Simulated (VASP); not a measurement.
# Ba3Mg (Pm-3m) in VASP: notebook, part 2 of 2

VASP 6.6.1. The steps go on from the part before.

## Step 3: Single point, PBEsol

This run uses another cell than the first one, of 46.99 Å³/atom, 1.020 times its volume.

Contents of INCAR:

```
ALGO = Normal
EDIFF = 1E-6
ENCUT = 520
GGA = PS
ISIF = 2
ISMEAR = -1
LASPH = True
LCHARG = False
LREAL = False
LWAVE = False
NBANDS = 24
NELM = 60
PREC = Accurate
SIGMA = 0.05
```

Contents of KPOINTS:

```
k-points
0
Gamma
  4 4 4
```

Contents of POSCAR:

```
Ba3Mg
1.0
    5.7281053321      0.0000000000      0.0000000000
    0.0000000000      5.7281053321      0.0000000000
    0.0000000000      0.0000000000      5.7281053321
Mg Ba
1 3
Direct
    0.0000000000      0.0000000000      0.0000000000
    0.0000000000      0.5000000000      0.5000000000
    0.5000000000      0.0000000000      0.5000000000
    0.5000000000      0.5000000000      0.0000000000
```

Potentials or basis: VASP PAW PBE potentials, release 64 (Mg, Ba_sv).

Run with:

```console
cat potpaw_PBE.64/Mg/POTCAR potpaw_PBE.64/Ba_sv/POTCAR > POTCAR
mpirun -np 1 vasp_std > vasp.out
```

Run time: 90 s. Hardware: 1 thread of AMD EPYC 7R43 (Zen 3), shared host; peak memory 0.28 GiB.

Results (log left out):

- Free energy: -7.9924 eV
- Pressure: 0.1 GPa
- Band gap on the k mesh: zero (band 16 reaches 2.21 eV, above the bottom of band 17 at 1.84 eV)

Levels at points of the mesh, in eV from the Fermi level:
| k point | band 14 | band 15 | band 16 | band 17 | band 18 | band 19 |
| --- | --- | --- | --- | --- | --- | --- |
| (0.00, 0.00, 0.00) | -1.64 | -0.29 | -0.29 | 0.03 | 0.03 | 0.03 |
| (0.50, 0.00, 0.00) | -1.75 | -0.52 | 0.19 | 0.19 | 0.44 | 0.93 |
| (0.50, 0.50, 0.00) | -0.83 | -0.83 | -0.16 | 0.24 | 0.82 | 0.82 |
| (0.50, 0.50, 0.50) | -0.61 | -0.61 | -0.61 | 0.71 | 0.71 | 0.71 |

Caveat: the PAW data sets were made with another functional, which shifts forces and pressure a little; spin-orbit coupling is left out, which moves the levels of the heavy elements.

## Step 4: Single point, PBEsol

This run uses another cell than the first one, of 46.99 Å³/atom, 1.020 times its volume.

Contents of INCAR:

```
SYSTEM = Ba3Mg
ALGO = Normal
EDIFF = 1E-7
ENCUT = 520
GGA = PS
ISIF = 2
ISMEAR = -1
LASPH = .TRUE.
LCHARG = .FALSE.
LREAL = .FALSE.
LWAVE = .FALSE.
NBANDS = 24
NELM = 60
PREC = Accurate
SIGMA = 0.05
```

Contents of KPOINTS:

```
k-points
0
G
  5 5 5
  0 0 0
```

POSCAR is that of step 3.

Run with:

```console
cat potpaw_PBE.64/Mg/POTCAR potpaw_PBE.64/Ba_sv/POTCAR > POTCAR
mpirun -np 1 vasp_std > vasp.out
```

Run time: 95 s. Hardware: 1 thread of AMD EPYC 7R43 (Zen 3), shared host; peak memory 0.29 GiB.

It converged, with:

- Free energy: -7.9865 eV
- Pressure: 0.0 GPa
- Band gap on the k mesh: zero (band 16 reaches 2.20 eV, above the bottom of band 17 at 1.82 eV)

Levels at points of the mesh, in eV from the Fermi level:
| k point | band 14 | band 15 | band 16 | band 17 | band 18 | band 19 |
| --- | --- | --- | --- | --- | --- | --- |
| (0.00, 0.00, 0.00) | -1.65 | -0.30 | -0.30 | 0.03 | 0.03 | 0.03 |

Caveat: the PAW data sets were made with another functional, which shifts forces and pressure a little; spin-orbit coupling is left out, which moves the levels of the heavy elements.

## Step 5: Single point, PBEsol

This run uses another cell than the first one, of 47.93 Å³/atom, 1.041 times its volume.

Contents of INCAR:

```
ALGO = Normal
EDIFF = 1E-6
ENCUT = 520
GGA = PS
ISIF = 2
ISMEAR = -1
LASPH = True
LCHARG = False
LREAL = False
LWAVE = False
NBANDS = 24
NELM = 80
PREC = Accurate
SIGMA = 0.05
```

Contents of KPOINTS:

```
k-points
0
Gamma
  5 5 5
```

Contents of POSCAR:

```
Ba3Mg
1.0
    5.7660409100      0.0000000000      0.0000000000
    0.0000000000      5.7660409100      0.0000000000
    0.0000000000      0.0000000000      5.7660409100
Mg Ba
1 3
Direct
    0.0000000000      0.0000000000      0.0000000000
    0.0000000000      0.5000000000      0.5000000000
    0.5000000000      0.0000000000      0.5000000000
    0.5000000000      0.5000000000      0.0000000000
```

Run with:

```console
cat potpaw_PBE.64/Mg/POTCAR potpaw_PBE.64/Ba_sv/POTCAR > POTCAR
mpirun -np 1 vasp_std > vasp.out
```

Wall time 80 s (1 thread of AMD EPYC 7R43 (Zen 3), shared host); peak memory 0.29 GiB.

Results (log left out):

| Quantity | Value |
| --- | --- |
| Free energy | -7.9842 eV |
| Pressure | -0.2 GPa |
| Band gap on the k mesh | zero (band 16 reaches 2.13 eV, above the bottom of band 17 at 1.74 eV) |

Levels at points of the mesh, in eV from the Fermi level:
| k point | band 13 | band 14 | band 15 | band 16 | band 17 | band 18 | band 19 | band 20 |
| --- | --- | --- | --- | --- | --- | --- | --- | --- |
| (0.00, 0.00, 0.00) | -3.61 | -1.61 | -0.28 | -0.28 | 0.04 | 0.04 | 0.04 | 1.63 |

Caveat: the PAW data sets were made with another functional, which shifts forces and pressure a little; spin-orbit coupling is left out, which moves the levels of the heavy elements.

## Step 6: Relaxation of cell and atoms, PBEsol

This run uses another cell than the first one, of 53.73 Å³/atom, 1.167 times its volume.

Contents of INCAR:

```
PREC = Accurate
ENCUT = 600
EDIFF = 1E-7
ISMEAR = -1
SIGMA = 0.05
LREAL = False
LASPH = True
NELM = 80
ALGO = Normal
ISIF = 3
LWAVE = False
LCHARG = False
GGA = PS
IBRION = 2
NSW = 60
EDIFFG = -0.01
```

Contents of KPOINTS:

```
Automatic mesh
0
Gamma
  4 4 4
```

Contents of POSCAR:

```
Ba3Mg
1.0
    5.9900000000      0.0000000000      0.0000000000
    0.0000000000      5.9900000000      0.0000000000
    0.0000000000      0.0000000000      5.9900000000
Mg Ba
1 3
Direct
    0.0000000000      0.0000000000      0.0000000000
    0.0000000000      0.5000000000      0.5000000000
    0.5000000000      0.0000000000      0.5000000000
    0.5000000000      0.5000000000      0.0000000000
```

Potentials or basis: VASP PAW PBE potentials, release 64 (Mg, Ba_sv).

Run with:

```console
cat potpaw_PBE.64/Mg/POTCAR potpaw_PBE.64/Ba_sv/POTCAR > POTCAR
mpirun -np 1 vasp_std > vasp.out
```

OUTCAR:

```text
PREC = Accurate
   ENCUT = 600
   EDIFF = 1E-7
   ISMEAR = -1
   LREAL = False
   LASPH = True
   NELM = 80
   ISIF = 3
   GGA = PS
   IBRION = 2
   NSW = 60
   EDIFFG = -0.01

 ion  position               nearest neighbor table
   1  0.000  0.000  0.000-
   2  0.000  0.500  0.500-   3 4.24   4 4.24   4 4.24   3 4.24   3 4.24   4 4.24   4 4.24   3 4.24

   3  0.500  0.000  0.500-   2 4.24   4 4.24   4 4.24   2 4.24   4 4.24   4 4.24   2 4.24   2 4.24

   4  0.500  0.500  0.000-   2 4.24   3 4.24   2 4.24   3 4.24   3 4.24   3 4.24   2 4.24   2 4.24

  LATTYP: Found a simple cubic cell.
 ALAT       =     5.9900000000

  Lattice vectors:

[... 173 lines left out ...]
  Direction    XX          YY          ZZ          XY          YZ          ZX
  --------------------------------------------------------------------------------------
  -------------------------------------------------------------------------------------
  Total       -1.6016899     -1.6016899     -1.6016899      0.0000000      0.0000000     -0.0000000
  in kB      -11.9401163    -11.9401163    -11.9401163      0.0000000      0.0000000     -0.0000000
  external PRESSURE =     -11.9401163 kB  Pullay stress =       0.0000000 kB
[... 63 lines left out ...]
--------------------------------------- Ionic step        3  -------------------------------------------

 number of electron      31.9999998 magnetization

 Free energy of the ion-electron system (eV)
  ---------------------------------------------------
  ext. energy  EPLUGINS =         0.00000000
  ---------------------------------------------------
  free energy    TOTEN  =        -7.99315832 eV

  energy without entropy =       -7.94143649  energy(sigma->0) =       -7.96729741

 E-fermi :   1.9834     XC(G=0):  -8.0164

 val. band max:        1.8280600577   @ k =   0.5000   0.5000   0.0000
 cond. band min:       1.9891933348   @ k =   0.5000   0.2500   0.0000
 fundamental gap:      0.1611332770
 Fermi energy:         1.9833519234

 k-point     1 :       0.0000    0.0000    0.0000
  band No.  band energies     occupation
      1     -26.6875      2.00000
      2     -26.5564      2.00000
      3     -26.5564      2.00000
      4     -12.2049      2.00000
      5     -12.2049      2.00000
      6     -12.2049      2.00000
[... 250 lines left out ...]
  FREE ENERGIE OF THE ION-ELECTRON SYSTEM (eV)
  ---------------------------------------------------
  free  energy   TOTEN  =        -7.9931583246 eV

  energy  without entropy=       -7.9414364943  energy(sigma->0) =       -7.96729741

 reached required accuracy - stopping structural energy minimisation
```

OSZICAR:

```text
N       E                     dE             d eps       ncg     rms          rms(c)
DAV:   1     0.269151296205E+03    0.26915E+03   -0.13539E+04   400   0.143E+03
DAV:   2     0.152165865942E+02   -0.25393E+03   -0.24982E+03   544   0.248E+02
DAV:   3    -0.684300193438E+01   -0.22060E+02   -0.21535E+02   536   0.849E+01
[... 32 lines left out ...]
DAV:   6    -0.799299587360E+01   -0.42274E-03   -0.44828E-04   560   0.111E-01    0.566E-02
DAV:   7    -0.799316335119E+01   -0.16748E-03   -0.17494E-04   512   0.768E-02    0.147E-02
DAV:   8    -0.799315812185E+01    0.52293E-05   -0.27385E-05   548   0.257E-02    0.198E-03
DAV:   9    -0.799315838684E+01   -0.26499E-06   -0.10619E-06   512   0.469E-03    0.141E-03
DAV:  10    -0.799315832458E+01    0.62259E-07   -0.27409E-07   348   0.308E-03
   3 F= -.79931583E+01 E0= -.79672974E+01  d E =-.105365E+00
```

It took 3.5 min on 1 thread of AMD EPYC 7R43 (Zen 3), shared host; peak memory 0.33 GiB.

What came out:

```yaml
Free_energy: -7.9932 eV
Relaxed_volume: 47.43 Å³/atom
Relaxed_cell: a = 5.746 Å, b = 5.746 Å, c = 5.746 Å, α = 90.00°, β = 90.00°, γ = 90.00°
Space_group_after_relaxing_to_0.05_Å: Pm-3m (No. 221)
Energy_gained_by_relaxing: 26.3 meV/atom
Ionic_steps: 3
Pressure_after_relaxing: 0.0 GPa
Band_gap_on_the_k_mesh: zero (band 16 reaches 2.17 eV, above the bottom of band 17 at 1.80 eV)
```

Step by step:
```tsv
step	energy change (eV)	largest force (eV/Å)	pressure (GPa)	volume (Å³)
1	0.0000	0.0000	-1.19	214.92
2	-0.0737	0.0000	-0.73	202.71
3	-0.1054	0.0000	0.00	189.72
```

Final structure:
```xyz
4
Lattice="5.7461 0.0000 0.0000 0.0000 5.7461 0.0000 0.0000 0.0000 5.7461" Properties=species:S:1:pos:R:3 pbc="T T T"
Mg    0.0000    0.0000    0.0000
Ba    0.0000    2.8731    2.8731
Ba    2.8731    0.0000    2.8731
Ba    2.8731    2.8731    0.0000
```

Caveat: the PAW data sets were made with another functional, which shifts forces and pressure a little; spin-orbit coupling is left out, which moves the levels of the heavy elements.

## Step 7: Summary

| task | cell | k mesh | cutoff (eV) | gap on the mesh (eV) | pressure (GPa) |
| --- | --- | --- | --- | --- | --- |
| single point | a = 5.690 Å, 4 atoms | 5 × 5 × 5 | 520 | none | 0.2 |
| single point | a = 5.728 Å, 4 atoms | 4 × 4 × 4 | 520 | none | 0.1 |
| single point | a = 5.728 Å, 4 atoms | 5 × 5 × 5 | 520 | none | 0.0 |
| single point | a = 5.766 Å, 4 atoms | 5 × 5 × 5 | 520 | none | -0.2 |
| relaxation of cell and atoms | relaxed from a = 5.990 Å, 4 atoms | 4 × 4 × 4 | 600 | none | 0.0 |

Alike in all rows: level PBEsol; potentials or basis VASP PAW PBE potentials, release 64 (Mg, Ba_sv); no spin polarisation; smearing fermi-dirac 0.05 eV.

Caveats: the PAW data sets were made with another functional, which shifts forces and pressure a little; spin-orbit coupling is left out, which moves the levels of the heavy elements.

Absolute energies hang on the potentials; compare differences alone.
